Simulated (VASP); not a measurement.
A convergence study with VASP on Mg2Sn (antifluorite): one setting is varied, all else stays as given below, so the limit is that of these other settings. The cell's lengths are 1 % over those of the tabulated start and one atom is moved, so it is off equilibrium.

```xyz
3
Lattice="0.0000 3.4138 3.4138 3.4138 0.0000 3.4138 3.4138 3.4138 0.0000" Properties=species:S:1:pos:R:3 pbc="T T T"
Mg     1.7069     1.7069     1.7069
Mg     5.1207     5.1207     5.1207
Sn     0.0606     0.0000     0.0000
```

The numbers are results of PBE GGA, VASP's PBE PAW potentials (set 64) (plane waves; VASP), not measurements. The tightest run used: 1000 eV cut-off, 6×6×6 Γ-centred mesh, Gaussian smearing of 0.050 eV, potentials Mg Sn_d.

The reference is ENCUT = 1000, which took about 70 core-seconds. Times come from single runs on busy shared machines, so they are rough: good to a factor of about 2.

**Question.** Of the settings ENCUT = 150; ENCUT = 200; ENCUT = 250; ENCUT = 300; ENCUT = 350; ENCUT = 400; ENCUT = 450; ENCUT = 500; ENCUT = 550; ENCUT = 600; ENCUT = 650; ENCUT = 700; ENCUT = 750; ENCUT = 800; ENCUT = 850; ENCUT = 1000, which is the lowest that keeps the difference from the reference in the stress, largest component (GPa) within 0.2 from there on, and what does it cost?

**Answer.** ENCUT = 250; its cost over the reference is about 1/6.
| setting | difference in the stress, largest component (GPa) | cost over the reference |
|---|---|---|
| ENCUT = 150 | 82.19 | about 1/10 |
| ENCUT = 200 | 6.54 | about 1/9 |
| ENCUT = 250 | 0.11 | about 1/6 |
| ENCUT = 300 | 0.16 | about 1/6 |
| ENCUT = 350 | 0.14 | about 1/5 |
| ENCUT = 400 | 0.02 | about 1/5 |
| ENCUT = 450 | 0.00 | about 1/3 |
| ENCUT = 500 | 0.02 | about 1/3 |
| ENCUT = 550 | 0.01 | about 1/2 |
| ENCUT = 600 | 0.00 | about 1/2 |
| ENCUT = 650 | 0.00 | about 1/2 |
| ENCUT = 700 | 0.00 | within a factor of 2 |
| ENCUT = 750 | 0.00 | within a factor of 2 |
| ENCUT = 800 | 0.00 | within a factor of 2 |
| ENCUT = 850 | 0.00 | within a factor of 2 |
| ENCUT = 1000 | 0.00 | reference |

Left out are rungs that failed or repeat a setting and relaxations that didn't move; long series are thinned to 24 rows.

The compound is Mg2Sn in the antifluorite structure. The cell was not relaxed at this level, it is distorted from the ideal structure.
